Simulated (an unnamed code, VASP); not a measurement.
# LuGaP2 (CuAu-ordered zincblende type (invented)): VASP beside the unnamed code

Wanted: the spread between two codes on one cell, functional and k mesh. The cell is generated by rule, not measured, and may not be a known phase. The cell is taken from a series of runs on this material, whose earlier steps may have relaxed, scaled, displaced or heated it; both programs get it as it stands.

Method: plane waves, with VASP 6.6.1 beside it; PBEsol, in the unnamed code.

## (1) The structure

Symmetry: P-4m2, No. 115, tetragonal system. Conventional cell: a = 4.014 Å, b = 4.014 Å, c = 6.004 Å, α = 90.00°, β = 90.00°, γ = 90.00°. Nearest to Ga lie 4 P at 2.40 Å. Nearest to Lu lie 4 P at 2.62 Å. Nearest to P lie 2 Ga at 2.40 Å and 2 Lu at 2.62 Å. Farther neighbours are not listed.

## (2) VASP: zone-centre phonons, PBEsol

Second derivatives magnify differences that forces hide, and they need a tight electronic threshold.

Lines of VASP's logs that name or quote its potential files are left out.

INCAR reads:

```
SYSTEM = LuGaP2
PREC = Accurate
ENCUT = 500
EDIFF = 1E-08
NELM = 120
ISMEAR = 0
SIGMA = 0.01
LREAL = .FALSE.
ALGO = Normal
GGA = PS
NBANDS = 22
LORBIT = 11
LWAVE = .FALSE.
LCHARG = .FALSE.
ISIF = 2
IBRION = 8
LEPSILON = .TRUE.
LASPH = .TRUE.
GGA_COMPAT = .FALSE.
EFERMI = MIDGAP
KPAR = 2
```

POSCAR reads:

```
LuGaP2
1.0
    4.0135531213      0.0000000000      0.0000000000
    0.0000000000      4.0135531213      0.0000000000
    0.0000000000      0.0000000000      6.0043446833
Ga Lu P
1 1 2
Direct
    0.0000000000      0.0000000000      0.0000000000
    0.5000000000      0.5000000000      0.5000000000
    0.0000000000      0.5000000000      0.2197950961
    0.5000000000      0.0000000000      0.7802049039
```

KPOINTS reads:

```
Automatic mesh
0
Gamma
10 10 6
0 0 0
```

PAW data sets: Ga_d, Lu_3 and P (PBE family, release 64).

The run is started by

```
mpirun -np 2 vasp_std
```

Numbers of over 12 decimals in the logs are rounded to 6 here.

What it wrote:

```text
[banner, memory and clock lines left out]
running    2 mpi-ranks, on    1 nodes
 distrk:  each k-point on    1 cores,    2 groups
 distr:  one band on    1 cores,    1 groups

 POSCAR found type information on POSCAR GaLuP
 POSCAR found :  3 types and       4 ions
|                                                                             |
|               ----> ADVICE to this user running VASP <----                  |
|                                                                             |
|     You enforced a specific xc type in the INCAR file but a different       |
|     [... a line on the potential file left out ...]
|     I HOPE YOU KNOW WHAT YOU ARE DOING!                                     |
|                                                                             |

 LDA part: xc-table for (Slater+PW92), standard interpolation
 POSCAR, INCAR and KPOINTS ok, starting setup
 FFT: planning ... GRIDC
 FFT: planning ... GRID_SOFT
 FFT: planning ... GRID
 WAVECAR not read
 entering main loop
       N       E                     dE             d eps       ncg     rms          rms(c)
DAV:   1     0.164938614059E+03    0.16494E+03   -0.14516E+04  5536   0.166E+03
DAV:   2    -0.742837358367E+01   -0.17237E+03   -0.16261E+03  6176   0.561E+02
DAV:   3    -0.226694514654E+02   -0.15241E+02   -0.14878E+02  6008   0.110E+02
DAV:   4    -0.231371025897E+02   -0.46765E+00   -0.46521E+00  5428   0.165E+01
DAV:   5    -0.231577013848E+02   -0.20599E-01   -0.20485E-01  5330   0.299E+00    0.239E+01
DAV:   6    -0.220734407094E+02    0.10843E+01   -0.23114E+00  6018   0.172E+01    0.150E+01
DAV:   7    -0.219925417261E+02    0.80899E-01   -0.11373E+00  6304   0.785E+00    0.232E+00
DAV:   8    -0.219638959618E+02    0.28646E-01   -0.22527E-01  5950   0.483E+00    0.426E-01
DAV:   9    -0.219637279549E+02    0.16801E-03   -0.99106E-03  5862   0.123E+00    0.233E-01
DAV:  10    -0.219638792174E+02   -0.15126E-03   -0.10415E-03  5744   0.243E-01    0.113E-01
DAV:  11    -0.219639374789E+02   -0.58262E-04   -0.26139E-04  6514   0.192E-01    0.528E-02
DAV:  12    -0.219639350043E+02    0.24746E-05   -0.15201E-05  5222   0.308E-02    0.214E-02
DAV:  13    -0.219639390697E+02   -0.40654E-05   -0.79904E-06  6180   0.174E-02    0.403E-03
DAV:  14    -0.219639390972E+02   -0.27551E-07   -0.36962E-07  5670   0.481E-03    0.135E-03
DAV:  15    -0.219639391371E+02   -0.39865E-07   -0.49300E-08  4596   0.179E-03    0.114E-03
DAV:  16    -0.219639391280E+02    0.91436E-08   -0.38101E-09  2964   0.114E-03
   1 F= -.21963939E+02 E0= -.21963939E+02  d E =-.363095E-68
 Linear response reoptimize wavefunctions to high precision
DAV:   1    -0.219639391195E+02    0.84174E-08   -0.57143E-09  4062   0.117E-03
DAV:   2    -0.219639391196E+02   -0.67303E-10   -0.80456E-10  2784   0.623E-04
 Linear response G [H, r] |phi>, progress :
  Direction:   1
       N       E                     dE             d eps       ncg     rms
 LRF_COMMUTATOR internal error: the vector H(1)-e(1) S(1) |phi(0)> is not orthog
 onal to |phi(0)> (-1.076185543171793E-004,3.294031714062839E-013)
 LRF_COMMUTATOR internal error: the vector H(1)-e(1) S(1) |phi(0)> is not orthog
 onal to |phi(0)> (-1.183102773415490E-004,1.056377207930836E-013)
 LRF_COMMUTATOR internal error: the vector H(1)-e(1) S(1) |phi(0)> is not orthog
 onal to |phi(0)> (1.180048056259181E-004,-2.024699852221090E-013)
 LRF_COMMUTATOR internal error: the vector H(1)-e(1) S(1) |phi(0)> is not orthog
 onal to |phi(0)> (-1.008907470414488E-004,4.903855099769316E-013)
 LRF_COMMUTATOR internal error: the vector H(1)-e(1) S(1) |phi(0)> is not orthog
 onal to |phi(0)> (-1.070471734462286E-004,-7.482903185973555E-014)
 LRF_COMMUTATOR internal error: the vector H(1)-e(1) S(1) |phi(0)> is not orthog
 onal to |phi(0)> (-1.143115709526937E-004,-1.972975602337890E-012)
 LRF_COMMUTATOR internal error: the vector H(1)-e(1) S(1) |phi(0)> is not orthog
 onal to |phi(0)> (-1.082882288957476E-004,-7.407408020299044E-013)
RMM:   1    -0.153987297845E+03   -0.15399E+03   -0.16285E+05  3971   0.180E+04
 LRF_COMMUTATOR internal error: the vector H(1)-e(1) S(1) |phi(0)> is not orthog
 onal to |phi(0)> (-1.076185543171793E-004,3.294031714062839E-013)
 LRF_COMMUTATOR internal error: the vector H(1)-e(1) S(1) |phi(0)> is not orthog
 onal to |phi(0)> (-1.183102773415490E-004,1.056377207930836E-013)
 LRF_COMMUTATOR internal error: the vector H(1)-e(1) S(1) |phi(0)> is not orthog
 onal to |phi(0)> (1.180048056259181E-004,-2.024699852221090E-013)
 LRF_COMMUTATOR internal error: the vector H(1)-e(1) S(1) |phi(0)> is not orthog
 onal to |phi(0)> (-1.070471734462286E-004,-7.482903185973555E-014)
 LRF_COMMUTATOR internal error: the vector H(1)-e(1) S(1) |phi(0)> is not orthog
 onal to |phi(0)> (-1.008907470414488E-004,4.903855099769316E-013)
 LRF_COMMUTATOR internal error: the vector H(1)-e(1) S(1) |phi(0)> is not orthog
[...]
RMM:  11    -0.168411492096E+00    0.10081E-05   -0.69791E-06 16215   0.123E-03    0.657E-05
RMM:  12    -0.168411411480E+00    0.80615E-07   -0.40626E-06 15644   0.865E-04    0.177E-05
RMM:  13    -0.168411224714E+00    0.18677E-06   -0.22878E-06 15813   0.645E-04    0.201E-05
RMM:  14    -0.168411236404E+00   -0.11690E-07   -0.13286E-06 15809   0.563E-04    0.823E-06
RMM:  15    -0.168411147519E+00    0.88885E-07   -0.74449E-07 15637   0.515E-04    0.431E-06
[...]
RMM:   7    -0.104491052262E+00   -0.12019E-04   -0.38828E-05 16880   0.148E-02    0.282E-03
RMM:   8    -0.104494332377E+00   -0.32801E-05   -0.11543E-05 16545   0.828E-03    0.107E-03
RMM:   9    -0.104495615762E+00   -0.12834E-05   -0.36014E-06 16527   0.433E-03    0.549E-04
RMM:  10    -0.104494719630E+00    0.89613E-06   -0.11466E-06 16543   0.228E-03    0.283E-04
RMM:  11    -0.104495074577E+00   -0.35495E-06   -0.35787E-07 16512   0.152E-03    0.257E-04
RMM:  12    -0.104494555996E+00    0.51858E-06   -0.14755E-07 16214   0.108E-03    0.225E-04
RMM:  13    -0.104494814443E+00   -0.25845E-06   -0.79583E-08 16294   0.888E-04    0.282E-05
RMM:  14    -0.104494789917E+00    0.24527E-07   -0.57698E-08 16155   0.776E-04    0.573E-05
RMM:  15    -0.104494862150E+00   -0.72233E-07   -0.60957E-08 16533   0.735E-04    0.300E-06
RMM:  16    -0.104494859410E+00    0.27400E-08   -0.47503E-08 16423   0.705E-04    0.670E-06
 first order change of Fermi-energy   0.52662E+00
 force on displaced ion       2 direction 3 :   0.000   0.000 -12.736
 Born effective charge ion    2 direction 3 :   0.000   0.000   3.356
 Linear response progress:
  Degree of freedom:   5/  7
       N       E                     dE             d eps       ncg     rms          rms(c)
RMM:   1    -0.608284942985E-01   -0.60828E-01   -0.77898E-02 15560   0.803E+00
RMM:   2    -0.511831240210E-01    0.96454E-02   -0.22562E-02 20098   0.971E-01    0.247E-01
RMM:   3    -0.519159987743E-01   -0.73287E-03   -0.53554E-03 21438   0.323E-01    0.178E-01
RMM:   4    -0.527066723723E-01   -0.79067E-03   -0.68911E-04 19258   0.190E-01    0.213E-02
RMM:   5    -0.526522966893E-01    0.54376E-04   -0.10608E-04 20124   0.691E-02    0.165E-02
RMM:   6    -0.525862052292E-01    0.66091E-04   -0.29223E-05 20591   0.338E-02    0.652E-03
RMM:   7    -0.525781264866E-01    0.80787E-05   -0.61253E-06 21684   0.109E-02    0.293E-03
RMM:   8    -0.525794680175E-01   -0.13415E-05   -0.15931E-06 21597   0.467E-03    0.587E-04
RMM:   9    -0.525821248407E-01   -0.26568E-05   -0.47461E-07 21314   0.220E-03    0.250E-04
RMM:  10    -0.525836272209E-01   -0.15024E-05   -0.17824E-07 21985   0.109E-03    0.762E-05
RMM:  11    -0.525845445280E-01   -0.91731E-06   -0.88702E-08 21522   0.713E-04    0.792E-05
RMM:  12    -0.525840438470E-01    0.50068E-06   -0.64432E-08 21289   0.552E-04    0.771E-05
RMM:  13    -0.525843324840E-01   -0.28864E-06   -0.49842E-08 20499   0.473E-04    0.205E-05
RMM:  14    -0.525845112331E-01   -0.17875E-06   -0.54657E-08 21603   0.432E-04    0.206E-05
RMM:  15    -0.525844729784E-01    0.38255E-07   -0.45387E-08 20700   0.421E-04    0.331E-06
RMM:  16    -0.525844796381E-01   -0.66597E-08   -0.53478E-08 19887   0.409E-04    0.420E-06
 first order change of Fermi-energy   0.19775E-04
 force on displaced ion       3 direction 1 :  -7.621   0.000   0.001
 Born effective charge ion    3 direction 1 :  -2.159   0.000  -0.000
 Linear response progress:
  Degree of freedom:   6/  7
       N       E                     dE             d eps       ncg     rms          rms(c)
RMM:   1    -0.600286906713E-01   -0.60029E-01   -0.46129E-02 19272   0.305E+00
RMM:   2    -0.502920826764E-01    0.97366E-02   -0.23535E-02 21412   0.860E-01    0.168E-01
RMM:   3    -0.506128171416E-01   -0.32073E-03   -0.23365E-03 20966   0.302E-01    0.955E-02
RMM:   4    -0.512902333641E-01   -0.67742E-03   -0.79200E-04 20532   0.194E-01    0.219E-02
RMM:   5    -0.511694415833E-01    0.12079E-03   -0.78081E-05 20563   0.750E-02    0.148E-02
RMM:   6    -0.511636017348E-01    0.58398E-05   -0.18117E-05 21354   0.270E-02    0.102E-02
RMM:   7    -0.511300362681E-01    0.33565E-04   -0.62654E-06 20733   0.191E-02    0.110E-03
RMM:   8    -0.511407922806E-01   -0.10756E-04   -0.10970E-06 21645   0.678E-03    0.963E-04
RMM:   9    -0.511414485653E-01   -0.65628E-06   -0.26294E-07 21469   0.284E-03    0.443E-04
RMM:  10    -0.511428421207E-01   -0.13936E-05   -0.11551E-07 21284   0.142E-03    0.133E-04
RMM:  11    -0.511432424608E-01   -0.40034E-06   -0.59825E-08 21481   0.842E-04    0.471E-05
RMM:  12    -0.511435312097E-01   -0.28875E-06   -0.49416E-08 21712   0.573E-04    0.234E-05
RMM:  13    -0.511433973948E-01    0.13381E-06   -0.44374E-08 21043   0.478E-04    0.144E-05
RMM:  14    -0.511434222080E-01   -0.24813E-07   -0.45312E-08 21685   0.427E-04    0.116E-05
RMM:  15    -0.511434085080E-01    0.13700E-07   -0.44785E-08 21113   0.416E-04    0.500E-06
RMM:  16    -0.511434163369E-01   -0.78289E-08   -0.45405E-08 21123   0.406E-04    0.238E-06
 first order change of Fermi-energy  -0.19420E-04
 force on displaced ion       3 direction 2 :   0.000  -6.569   0.001
 Born effective charge ion    3 direction 2 :   0.000  -2.653  -0.000
 Linear response progress:
  Degree of freedom:   7/  7
       N       E                     dE             d eps       ncg     rms          rms(c)
RMM:   1    -0.627298288432E-01   -0.62730E-01   -0.15662E-02  9492   0.753E+00
RMM:   2    -0.574121415827E-01    0.53177E-02   -0.41349E-02 16138   0.110E+00    0.285E-01
RMM:   3    -0.576803427891E-01   -0.26820E-03   -0.48722E-03 15592   0.373E-01    0.191E-01
RMM:   4    -0.581611852050E-01   -0.48084E-03   -0.74339E-04 15580   0.206E-01    0.329E-02
RMM:   5    -0.581170503014E-01    0.44135E-04   -0.10837E-04 15829   0.670E-02    0.218E-02
RMM:   6    -0.581187789762E-01   -0.17287E-05   -0.19107E-05 15312   0.311E-02    0.885E-03
RMM:   7    -0.581364880879E-01   -0.17709E-04   -0.45972E-06 16652   0.118E-02    0.339E-03
RMM:   8    -0.581295960420E-01    0.68920E-05   -0.10943E-06 16583   0.477E-03    0.609E-04
RMM:   9    -0.581300531003E-01   -0.45706E-06   -0.35431E-07 16317   0.224E-03    0.373E-04
RMM:  10    -0.581313899930E-01   -0.13369E-05   -0.14454E-07 16513   0.128E-03    0.128E-04
RMM:  11    -0.581310037961E-01    0.38620E-06   -0.87488E-08 16293   0.797E-04    0.139E-04
RMM:  12    -0.581312133966E-01   -0.20960E-06   -0.81222E-08 16401   0.536E-04    0.444E-05
RMM:  13    -0.581311890836E-01    0.24313E-07   -0.68732E-08 16325   0.454E-04    0.530E-05
RMM:  14    -0.581313280944E-01   -0.13901E-06   -0.80247E-08 16045   0.428E-04    0.886E-06
RMM:  15    -0.581313299037E-01   -0.18093E-08   -0.69109E-08 15815   0.403E-04    0.404E-06
 first order change of Fermi-energy  -0.14487E+01
 force on displaced ion       3 direction 3 :   0.000   0.000 -10.835
 Born effective charge ion    3 direction 3 :   0.000   0.000  -2.925
 Born effective charges drift removed
 Linear response finished
```

(Continued in part 2 of 3.)

[Lines on the potential files, build, host, timing and source positions are cut from VASP's logs without a mark.]

[Logs are printed without paths, hosts, clocks, repeated set-up lines and the standing remarks that a program may print on its own settings, such as how far it seeks lower states.]

[Hosts, paths, dates, database ids (printed as entryN), source tags and the programs' standing remarks are cut or masked in the printed files.]

[VASP runs that did not converge can be left out without a line of their own.]
